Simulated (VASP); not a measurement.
These are PBE GGA, VASP's PBE PAW potentials (set 64) (plane waves; VASP 6.6.1) values and carry that method's errors.

VASP input:

### POSCAR
```
CeO2
1
   -0.0000000000     2.6485490688     2.6485490688
    2.6485490688    -0.0000000000     2.6485490688
    2.6485490688     2.6485490688    -0.0000000000
Ce O
1 2
Direct
  0.0000000000   0.0000000000   0.0000000000
  0.2500000000   0.2500000000   0.2500000000
  0.7500000000   0.7500000000   0.7500000000
```

File KPOINTS:
```
K-points
0
G
7 7 7
```

### INCAR
```
ALGO = Normal
EDIFF = 1E-6
EDIFFG = -0.02
ENCUT = 620
GGA = PE
IBRION = 2
ISIF = 3
ISMEAR = 0
LASPH = .TRUE.
LCHARG = .FALSE.
LMAXMIX = 6
LREAL = .FALSE.
LWAVE = .FALSE.
NELM = 100
NSW = 40
PREC = Accurate
PSTRESS = 200
SIGMA = 0.05
SYSTEM = CeO2
```

POTCAR, in this order: Ce O (PBE.64 set). Program: vasp_std.

Q: Predict the energy per atom (σ→0), without the PV term.

A: 
```
Quantity                        Value
---------------------  --------------
energy per atom (σ→0)  -8.675 eV/atom
```

OSZICAR:
```
...
DAV:  14    -0.260236203978E+02   -0.15312E-03   -0.14480E-03  1056   0.222E-01    0.261E-01
DAV:  15    -0.260236200927E+02    0.30516E-06   -0.37500E-04   960   0.192E-01    0.174E-01
DAV:  16    -0.260236261608E+02   -0.60681E-05   -0.43361E-04   808   0.172E-01    0.792E-02
DAV:  17    -0.260236327403E+02   -0.65795E-05   -0.33583E-05  1168   0.497E-02    0.578E-02
DAV:  18    -0.260236273282E+02    0.54121E-05   -0.46513E-05   920   0.518E-02    0.166E-02
DAV:  19    -0.260236258606E+02    0.14677E-05   -0.27036E-06   616   0.145E-02    0.660E-03
DAV:  20    -0.260236256539E+02    0.20663E-06   -0.21536E-07   440   0.574E-03
   1 F= -.21385169E+02 E0= -.21385169E+02  d E =-.213852E+02
```

The compound is CeO2 in the fluorite structure. It was relaxed first under an external pressure of 20 GPa. F and E0 in the last line of OSZICAR are enthalpies: they include the PV term from PSTRESS, which the energy per atom leaves out. The run is not spin-polarised, so no magnetic state was tried.
